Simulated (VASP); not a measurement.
```
Al3Sc
1.0
    4.10636     0.00000     0.00000
    0.00000     4.10636     0.00000
    0.00000     0.00000     4.10636
Sc Al
1 3
Direct
  0.00000   0.00000   0.00000
  0.00000   0.50000   0.48782
  0.50000   0.00000   0.50000
  0.50000   0.50000   0.00000
```

Method: PBE GGA, VASP's PBE PAW potentials (set 64) (plane waves; VASP). Run with 480 eV cut-off, 8×8×8 Γ-centred mesh, first-order Methfessel-Paxton smearing of 0.10 eV, potentials Sc_sv Al.

Question: Which forces act on the atoms, in eV/Å?

Answer: 
| atom | Fx | Fy | Fz |
|---|---|---|---|
| Sc1 | 0.000 | 0.000 | -0.210 |
| Al2 | 0.000 | 0.000 | 0.306 |
| Al3 | 0.000 | 0.000 | -0.007 |
| Al4 | 0.000 | 0.000 | -0.089 |

Question: Give the stress tensor in GPa (positive for a compressed cell).

Answer: 
```
0.03  0.00  0.00
0.00  0.05  0.00
0.00  0.00  0.05
```
The pressure is its mean diagonal, 0.04 GPa.

The compound is Al3Sc in the L1_2 structure. This cell was strained or had an atom moved on purpose.
